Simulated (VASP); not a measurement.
Energy against volume of NbN (rock salt). Computed with PBEsol GGA, VASP's PBE PAW potentials (set 64) (plane waves; VASP). Run with 520 eV cut-off, 14×14×14 Γ-centred mesh, first-order Methfessel-Paxton smearing of 0.10 eV, potentials Nb_sv N.

```
V (Å³/atom)  E (eV/atom)
-----------  -----------
10.170         -10.93830
10.484         -10.94946
10.799         -10.94082
11.113         -10.91532
```

### Question
Fit these four points and predict the energy of the run at 9.855 Å³/atom.

### Answer
A cubic in V^(−2/3), the third-order Birch-Murnaghan form, passes through the four points with V0 = 10.50 Å³/atom and B0 = 334 GPa, and gives -10.9039 eV/atom there. The run gave -10.9039 eV/atom, +0.0 meV/atom from the fit; all five points give B0 = 334 GPa.

The compound is NbN in the rock salt structure, the cubic δ form, which competes with hexagonal ones. It was relaxed first.
